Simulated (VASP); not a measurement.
# SmBe: structure and properties in VASP, part 3 of 4

What structure does SmBe take at this level, and what are its properties? The cell is invented: it takes the structure of a Materials Project entry for HoCd (space group 221 there), with all of its atoms replaced by other elements, volume scaled by an estimate. It may not be a known or stable phase.

VASP 6.6.1, plane waves and PAW; the level of theory is named at each step.

Still holding for the runs below: The cell holds one magnetic atom, so no antiferromagnetic order fits into it. Without U or exact exchange the f electrons of Sm come out too delocalised, which can shrink the cell and pin f bands at the Fermi level.

So far, moment of the cell, from the last line of the log (μB): step 2 (relaxing cell and atoms (vdW-DF)) 5.95.

**5. Bands along the symmetry lines (vdW-DF)**

This step: vdW-DF, spin-polarised from a ferromagnetic start; plane waves and PAW (Sm, Be); invented cell (VASP 6.6.1).

Levels along the symmetry lines show where the bands peak and cross; KPOINTS_OPT computes them in the converged potential.

File INCAR:

```
SYSTEM = SmBe
PREC = Accurate
ENCUT = 450
EDIFF = 1E-06
NELM = 100
ISMEAR = 1
SIGMA = 0.2
LREAL = .FALSE.
ALGO = Normal
GGA = RE
AGGAC = 0
LUSE_VDW = .TRUE.
LASPH = .TRUE.
NBANDS = 22
ISPIN = 2
MAGMOM = 5.449 0.023
LMAXMIX = 6
LORBIT = 11
LWAVE = .FALSE.
LCHARG = .FALSE.
```

File POSCAR:

```
SmBe
1.0
    3.5659977733      0.0000000000      0.0000000000
    0.0000000000      3.5659977733      0.0000000000
    0.0000000000      0.0000000000      3.5659977733
Sm Be
1 1
Direct
    0.5000000000      0.5000000000      0.5000000000
    0.0000000000      0.0000000000      0.0000000000
```

File KPOINTS:

```
Automatic mesh
0
Gamma
8 8 8
0 0 0
```

File KPOINTS_OPT:

```
Line mode
16
Line-mode
Reciprocal
  0.00000000   0.00000000   0.00000000 GAMMA
  0.00000000   0.50000000   0.00000000 X

  0.00000000   0.50000000   0.00000000 X
  0.50000000   0.50000000   0.00000000 M

  0.50000000   0.50000000   0.00000000 M
  0.00000000   0.00000000   0.00000000 GAMMA

  0.00000000   0.00000000   0.00000000 GAMMA
  0.50000000   0.50000000   0.50000000 R

  0.50000000   0.50000000   0.50000000 R
  0.00000000   0.50000000   0.00000000 X

  0.50000000   0.50000000   0.00000000 M
  0.50000000   0.50000000   0.50000000 R
```

The projector-augmented-wave data sets are Sm and Be (PBE family, release 64).

Started as:

```bash
$ mpirun -np 1 vasp_std
```

The program printed:

```text
[... set-up lines as in an earlier step ...]
 entering main loop
       N       E                     dE             d eps       ncg     rms          rms(c)
DAV:   1     0.994541378452E+02    0.99454E+02   -0.59914E+03  4272   0.273E+03
DAV:   2     0.772655415534E+01   -0.91728E+02   -0.83343E+02  4146   0.272E+02
DAV:   3    -0.352282608103E+01   -0.11249E+02   -0.10929E+02  4590   0.742E+01
DAV:   4    -0.549051727545E+01   -0.19677E+01   -0.18809E+01  5670   0.204E+01
DAV:   5    -0.557803041023E+01   -0.87513E-01   -0.87394E-01  4596   0.623E+00    0.305E+01
DAV:   6    -0.124699339733E+02   -0.68919E+01   -0.11359E+01  3988   0.845E+01    0.615E+01
DAV:   7    -0.910736954111E+01    0.33626E+01   -0.20662E+00  3932   0.315E+01    0.250E+01
DAV:   8    -0.890865120388E+01    0.19872E+00   -0.21848E+01  3918   0.567E+01    0.343E+01
DAV:   9    -0.800232700769E+01    0.90632E+00   -0.95564E-01  5768   0.124E+01    0.192E+01
DAV:  10    -0.742510211477E+01    0.57722E+00   -0.89218E-01  4338   0.211E+01    0.103E+01
DAV:  11    -0.761301887973E+01   -0.18792E+00   -0.51464E-01  5730   0.625E+00    0.981E+00
DAV:  12    -0.761803140389E+01   -0.50125E-02   -0.73938E-03  5122   0.811E-01    0.953E+00
DAV:  13    -0.760357929600E+01    0.14452E-01   -0.29183E-03  5492   0.598E-01    0.904E+00
DAV:  14    -0.756999902343E+01    0.33580E-01   -0.44560E-02  4204   0.278E+00    0.630E+00
DAV:  15    -0.756536688424E+01    0.46321E-02   -0.10589E-01  4714   0.461E+00    0.119E+00
DAV:  16    -0.756572642110E+01   -0.35954E-03   -0.50740E-03  5106   0.639E-01    0.623E-01
DAV:  17    -0.756604183926E+01   -0.31542E-03   -0.38463E-04  5458   0.260E-01    0.431E-01
DAV:  18    -0.756591130400E+01    0.13054E-03   -0.70972E-04  4808   0.413E-01    0.301E-01
DAV:  19    -0.756600351424E+01   -0.92210E-04   -0.24648E-04  5088   0.183E-01    0.147E-01
DAV:  20    -0.756603807771E+01   -0.34563E-04   -0.32987E-05  4926   0.581E-02    0.774E-02
DAV:  21    -0.756604042615E+01   -0.23484E-05   -0.52277E-05  5106   0.879E-02    0.151E-02
DAV:  22    -0.756604295771E+01   -0.25316E-05   -0.22746E-06  3458   0.210E-02    0.192E-02
DAV:  23    -0.756604303130E+01   -0.73594E-07   -0.97566E-07  2090   0.141E-02
   1 F= -.75660430E+01 E0= -.75556286E+01  d E =-.312432E-01  mag=     5.9514
 Start KPOINTS_OPT (optional k-point list driver)
k-point batch [1-35\96]
       N       E                     dE             ncg
DAV:   1    -0.946670630943E+03   -0.14898E+05     4222
DAV:   2    -0.432928390934E+04   -0.33826E+04     4182
DAV:   3    -0.475711480501E+04   -0.42783E+03     4826
DAV:   4    -0.480387139025E+04   -0.46757E+02     5718
DAV:   5    -0.480659499451E+04   -0.27236E+01     4518
DAV:   6    -0.480681604097E+04   -0.22105E+00     5212
DAV:   7    -0.480683193406E+04   -0.15893E-01     4598
DAV:   8    -0.480683267410E+04   -0.74004E-03     5244
DAV:   9    -0.480683272318E+04   -0.49078E-04     3988
DAV:  10    -0.480683272613E+04   -0.29543E-05     3240
DAV:  11    -0.480683272634E+04   -0.20871E-06     2530
[...]
k-point batch [71-96\96]
       N       E                     dE             ncg
DAV:   1     0.550237190074E+04   -0.17072E+05     3178
DAV:   2     0.306105640064E+04   -0.24413E+04     3176
DAV:   3     0.277261882762E+04   -0.28844E+03     3586
DAV:   4     0.274065633381E+04   -0.31962E+02     4366
DAV:   5     0.273830261058E+04   -0.23537E+01     3390
DAV:   6     0.273809042410E+04   -0.21219E+00     3926
DAV:   7     0.273807709608E+04   -0.13328E-01     3478
DAV:   8     0.273807628483E+04   -0.81125E-03     3902
DAV:   9     0.273807622257E+04   -0.62261E-04     3102
DAV:  10     0.273807621809E+04   -0.44746E-05     2744
DAV:  11     0.273807621788E+04   -0.20805E-06     2054
```

It took 5.7 min on 1 MPI rank of AMD EPYC 7R43, shared host; peak memory 0.34 GiB.

OUTCAR, selected parts (step 5):

```text
   k-points           NKPTS =     35   k-points in BZ     NKDIM =     35   number of bands    NBANDS=     22

   NELECT =      18.0000    total number of electrons

 E-fermi :   3.1411

 spin component 1
 k-point     1 :       0.0000    0.0000    0.0000
  band No.  band energies     occupation
    ...
     10       3.0241      0.91325
     11       3.0241      0.91315
     12       3.0241      0.91315
     13       3.1232      0.57548
     14       3.1232      0.57548
     15       7.1280     -0.00000
     16       7.1281     -0.00000
     17       7.1281     -0.00000
     18       8.4258      0.00000
     19       8.4258      0.00000
    ...

 k-point     2 :       0.1250    0.0000    0.0000
  band No.  band energies     occupation
    ...
      9       2.6143      1.00062
     10       2.9609      1.01153
     11       3.0323      0.89328
     12       3.0323      0.89318
     13       3.1200      0.58861
     14       3.2780      0.04568
     15       6.4225     -0.00000
     16       6.4225     -0.00000
     17       6.9953     -0.00000
     18       8.4807      0.00000
    ...

Total vdW correction in eV:      2.7560688

  Total        0.0123878      0.0123878      0.0123878      0.0000000     -0.0000000      0.0000000
  in kB        0.4376847      0.4376847      0.4376847      0.0000000     -0.0000000      0.0000000
  external PRESSURE =       0.4376847 kB  Pullay stress =       0.0000000 kB

  FREE ENERGIE OF THE ION-ELECTRON SYSTEM (eV)
  ---------------------------------------------------
  free  energy   TOTEN  =        -7.5660430313 eV

  energy  without entropy=       -7.5347998810  energy(sigma->0) =       -7.55562865

Total vdW correction in eV:      2.7559922

 magnetization (x)
# of ion       s       p       d       f       tot
--------------------------------------------------
    1       -0.014  -0.086   0.098   5.452   5.449
    2       -0.009   0.032   0.000   0.000   0.023
--------------------------------------------------
tot         -0.023  -0.054   0.098   5.452   5.472

[... 8 parts as in an earlier step ...]

[... 14 further parts left out ...]
```

Spin-orbit coupling is off here; with elements this heavy it splits and shifts levels by tenths of an eV or more.

Numbers from this step:

```
SCF cycles : 23
bands      : 22
pressure   : 0.04377 GPa
```

Spin up. Electronic bands along the path, in eV, zero at the Fermi level; # counts the bands kept:

```tsv
point	#5	#6	#7	#8	#9	#10	#11	#12
Γ	-0.54	-0.12	-0.12	-0.12	-0.02	-0.02	3.99	3.99
0.47 of the way	-0.50	-0.27	-0.22	-0.09	-0.09	0.38	2.45	2.45
X	-0.42	-0.42	-0.25	-0.03	-0.03	0.85	1.38	1.38
0.53 of the way	-0.53	-0.38	-0.35	-0.03	0.00	0.87	1.53	2.13
M	-0.35	-0.35	-0.35	0.04	0.49	0.69	0.69	3.24
0.53 of the way	-0.45	-0.42	-0.23	-0.06	0.11	0.37	1.83	2.46
Γ	-0.54	-0.12	-0.12	-0.12	-0.02	-0.02	3.99	3.99
0.47 of the way	-0.56	-0.42	-0.42	-0.06	0.37	0.37	1.37	2.75
R	-0.51	-0.51	-0.51	0.01	0.01	0.01	1.17	6.85
0.47 of the way	-0.52	-0.51	-0.49	-0.01	0.09	0.13	2.87	3.03
X	-0.42	-0.42	-0.25	-0.03	-0.03	0.85	1.38	1.38
jump to M	-0.35	-0.35	-0.35	0.04	0.49	0.69	0.69	3.24
0.47 of the way	-0.50	-0.50	-0.47	0.03	0.11	0.11	2.29	2.87
R	-0.51	-0.51	-0.51	0.01	0.01	0.01	1.17	6.85
```

Of the projections kept (Sm, Be), the largest for each band there; the rest of the weight can lie on other orbitals:

```tsv
point	#5	#6	#7	#8	#9	#10	#11	#12
Γ	Sm 0.99	Sm 1.00	Sm 1.00	Sm 1.00	Sm 1.00	Sm 1.00	Be 0.80	Be 0.80
X	Sm 1.00	Sm 1.00	Sm 1.00	Sm 1.00	Sm 1.00	Sm 1.00	Sm 0.65	Sm 0.65
M	Sm 0.95	Sm 0.95	Sm 1.00	Sm 1.00	Sm 1.00	Sm 0.72	Sm 0.72	Sm 1.00
Γ	Sm 0.99	Sm 1.00	Sm 1.00	Sm 1.00	Sm 1.00	Sm 1.00	Be 0.80	Be 0.80
R	Sm 1.00	Sm 1.00	Sm 1.00	Sm 1.00	Sm 1.00	Sm 1.00	Be 0.54	Sm 1.00
X	Sm 1.00	Sm 1.00	Sm 1.00	Sm 1.00	Sm 1.00	Sm 1.00	Sm 0.65	Sm 0.65
```

Spin down. Electronic bands along the path, in eV, zero at the Fermi level; # counts the bands kept:

```tsv
point	#1	#2	#3	#4	#5	#6
Γ	-5.33	0.78	0.78	2.94	2.94	2.94
0.47 of the way	-4.53	0.19	1.14	2.51	2.51	3.04
X	-2.38	-2.26	1.77	1.86	1.86	2.95
0.53 of the way	-2.69	-1.18	0.84	2.34	2.43	3.30
M	-3.09	0.53	0.53	1.34	3.03	3.51
0.53 of the way	-3.85	0.02	0.77	2.35	2.51	3.23
Γ	-5.33	0.78	0.78	2.94	2.94	2.94
0.47 of the way	-3.34	0.33	0.33	1.36	3.02	3.02
R	-1.62	-1.62	-1.62	0.15	3.52	3.52
0.47 of the way	-2.49	-0.81	-0.56	2.43	3.07	3.25
X	-2.38	-2.26	1.77	1.86	1.86	2.95
jump to M	-3.09	0.53	0.53	1.34	3.03	3.51
0.47 of the way	-2.64	-0.66	-0.66	2.00	2.86	3.51
R	-1.62	-1.62	-1.62	0.15	3.52	3.52
```

Of the projections kept (Sm, Be), the largest for each band there; the rest of the weight can lie on other orbitals:

```tsv
point	#1	#2	#3	#4	#5	#6
Γ	Be 0.77	Sm 1.00	Sm 1.00	Sm 0.77	Sm 0.77	Sm 0.77
X	Be 0.54	Be 0.76	Sm 1.00	Sm 0.57	Sm 0.57	Sm 1.00
M	Be 0.65	Be 0.64	Be 0.64	Sm 1.00	Sm 0.86	Sm 0.99
Γ	Be 0.77	Sm 1.00	Sm 1.00	Sm 0.77	Sm 0.77	Sm 0.77
R	Sm 0.54	Sm 0.54	Sm 0.54	Be 0.79	Sm 1.00	Sm 1.00
X	Be 0.54	Be 0.76	Sm 1.00	Sm 0.57	Sm 0.57	Sm 1.00
```

There is no gap at this level.

**6. Total and projected DOS (vdW-DF)**

A density of states needs more k-points than a total energy; ISMEAR = -5 takes tetrahedra, and LORBIT projects the states on the PAW spheres. The mesh is finer than in the run before.

INCAR, as its differences from that of step 5:

```diff
@@ -5,3 +5,3 @@
 NELM = 100
-ISMEAR = 1
+ISMEAR = -5
 SIGMA = 0.2
@@ -20 +20,2 @@
 LCHARG = .FALSE.
+NEDOS = 2001
```

POSCAR is that of step 5.

File KPOINTS:

```
Automatic mesh
0
Gamma
11 11 11
0 0 0
```

Started as:

```bash
$ mpirun -np 1 vasp_std
```

The program printed:

```text
[... set-up lines as in an earlier step ...]
 entering main loop
       N       E                     dE             d eps       ncg     rms          rms(c)
DAV:   1     0.103500385603E+03    0.10350E+03   -0.59757E+03  6794   0.279E+03
DAV:   2     0.854065303667E+01   -0.94960E+02   -0.85830E+02  6590   0.276E+02
DAV:   3    -0.366646503063E+01   -0.12207E+02   -0.11894E+02  7398   0.761E+01
DAV:   4    -0.548677824047E+01   -0.18203E+01   -0.17508E+01  9240   0.202E+01
DAV:   5    -0.557245514544E+01   -0.85677E-01   -0.85598E-01  7246   0.598E+00    0.305E+01
DAV:   6    -0.125105667138E+02   -0.69381E+01   -0.13026E+01  6354   0.862E+01    0.636E+01
DAV:   7    -0.916708928354E+01    0.33435E+01   -0.20575E+00  6352   0.313E+01    0.262E+01
DAV:   8    -0.886695181536E+01    0.30014E+00   -0.21641E+01  6210   0.579E+01    0.342E+01
DAV:   9    -0.799931218937E+01    0.86764E+00   -0.96836E-01  9460   0.116E+01    0.200E+01
DAV:  10    -0.752895425234E+01    0.47036E+00   -0.98925E-01  6848   0.217E+01    0.104E+01
DAV:  11    -0.761030211177E+01   -0.81348E-01   -0.19512E-01  8776   0.378E+00    0.103E+01
DAV:  12    -0.760728590941E+01    0.30162E-02   -0.48709E-03  8214   0.405E-01    0.103E+01
DAV:  13    -0.760826660257E+01   -0.98069E-03   -0.35360E-04  8658   0.115E-01    0.106E+01
DAV:  14    -0.757369147399E+01    0.34575E-01   -0.20565E-02  7310   0.159E+00    0.752E+00
DAV:  15    -0.754464131597E+01    0.29050E-01   -0.11350E-01  7542   0.440E+00    0.206E+00
DAV:  16    -0.754790443914E+01   -0.32631E-02   -0.65502E-03  8786   0.818E-01    0.243E+00
DAV:  17    -0.755129510793E+01   -0.33907E-02   -0.41589E-03  7260   0.103E+00    0.257E+00
DAV:  18    -0.754838276201E+01    0.29123E-02   -0.59943E-03  8274   0.879E-01    0.388E-01
DAV:  19    -0.754827988288E+01    0.10288E-03   -0.89462E-04  9366   0.343E-01    0.724E-02
DAV:  20    -0.754828337851E+01   -0.34956E-05   -0.28030E-05  8636   0.597E-02    0.713E-02
DAV:  21    -0.754827288279E+01    0.10496E-04   -0.91480E-06  7880   0.305E-02    0.587E-02
DAV:  22    -0.754827215875E+01    0.72404E-06   -0.10901E-05  7238   0.350E-02    0.256E-02
DAV:  23    -0.754827414365E+01   -0.19849E-05   -0.15293E-06  4608   0.150E-02    0.994E-03
DAV:  24    -0.754827562229E+01   -0.14786E-05   -0.39202E-07  3872   0.637E-03    0.100E-02
DAV:  25    -0.754827684923E+01   -0.12269E-05   -0.27269E-07  3116   0.785E-03    0.584E-03
DAV:  26    -0.754827750927E+01   -0.66004E-06   -0.95945E-08  2998   0.427E-03
   1 F= -.75482775E+01 E0= -.75482775E+01  d E =0.000000E+00  mag=     5.7940
 -----------------------------------------------------------------------------
|                                                                             |
|           W    W    AA    RRRRR   N    N  II  N    N   GGGG   !!!           |
|           W    W   A  A   R    R  NN   N  II  NN   N  G    G  !!!           |
|           W    W  A    A  R    R  N N  N  II  N N  N  G       !!!           |
|           W WW W  AAAAAA  RRRRR   N  N N  II  N  N N  G  GGG   !            |
|           WW  WW  A    A  R   R   N   NN  II  N   NN  G    G                |
|           W    W  A    A  R    R  N    N  II  N    N   GGGG   !!!           |
|                                                                             |
|     Tetrahedron method does not include variations of the Fermi             |
|     occupations, so forces and stress will be inaccurate. We suggest        |
|     using a different smearing scheme ISMEAR = 1 or 2 for metals in         |
|     relaxations.                                                            |
|                                                                             |
 -----------------------------------------------------------------------------
```

Elapsed: 4.9 min, on 1 MPI rank; peak memory 0.37 GiB.

Parts of OUTCAR (step 6):

```text
   k-points           NKPTS =     56   k-points in BZ     NKDIM =     56   number of bands    NBANDS=     22

   NELECT =      18.0000    total number of electrons

 E-fermi :   3.1085

 spin component 1
 k-point     1 :       0.0000    0.0000    0.0000
  band No.  band energies     occupation
    ...
      8       2.5805      1.00000
      9       2.5805      1.00000
     10       2.9999      1.00000
     11       2.9999      1.00000
     12       2.9999      1.00000
     13       3.1577      0.00000
     14       3.1577      0.00000
     15       7.1807      0.00000
     16       7.1807      0.00000
     17       7.1807      0.00000
    ...

 k-point     2 :       0.0909    0.0000    0.0000
  band No.  band energies     occupation
    ...
      8       2.5874      1.00000
      9       2.5874      1.00000
     10       2.9633      1.00000
     11       3.0043      1.00000
     12       3.0044      1.00000
     13       3.1688      0.00404
     14       3.2434      0.00000
     15       6.7279      0.00000
     16       6.7279      0.00000
     17       7.0830      0.00000
    ...

Total vdW correction in eV:      2.7570182

  Total       -0.0156891     -0.0156891     -0.0156891      0.0000000      0.0000000      0.0000000
  in kB       -0.5543267     -0.5543267     -0.5543267      0.0000000      0.0000000      0.0000000
  external PRESSURE =      -0.5543267 kB  Pullay stress =       0.0000000 kB

  FREE ENERGIE OF THE ION-ELECTRON SYSTEM (eV)
  ---------------------------------------------------
  free  energy   TOTEN  =        -7.5482775093 eV

  energy  without entropy=       -7.5482775093  energy(sigma->0) =       -7.54827751

Total vdW correction in eV:      2.7570139

 magnetization (x)
# of ion       s       p       d       f       tot
--------------------------------------------------
    1       -0.015  -0.091   0.075   5.448   5.416
    2       -0.013   0.011   0.000   0.000  -0.002
--------------------------------------------------
tot         -0.028  -0.081   0.075   5.448   5.414

[... 7 parts as in an earlier step ...]

[... 15 further parts left out ...]
```

Flat bands give spikes narrower than the energy grid here, so the curve is not tabled. With tetrahedra the forces and stress of a metal are not exact derivatives of the energy.

This step gave:

```yaml
scf_cycles: 26
irreducible_k_points: 56
free_energy_toten: -7.548 eV
fermi_energy: 3.108 eV
pressure: -0.05543 GPa
moment_of_the_cell_from_the_last_line_of_the_log: 5.794 μB
dos_at_the_fermi_level: 19.25 states/eV/cell
```

Spin moment in the PAW sphere by atom:

```tsv
atom	spin moment in the PAW sphere (μB)
Sm1	5.42
Be2	0.00
```

The finer mesh and the other smearing move the Fermi level by -0.03 eV from the 8×8×8 run, a small shift, which tests the Fermi level alone.

(Part 3 of 4 ends here.)

[Lines on the potential files, build, host, timing and source positions are cut from VASP's logs without a mark.]

[Logs are printed without paths, hosts, clocks, repeated set-up lines and the standing remarks that a program may print on its own settings, such as how far it seeks lower states.]

[Hosts, paths, dates, database ids (printed as entryN), source tags and the programs' standing remarks are cut or masked in the printed files.]

[A measured line is paired with the nearest computed mode of its activity, which favours agreement.]

[In band tables of VASP the shares of atoms and orbitals are scaled to a sum of 1 inside the atoms' spheres.]
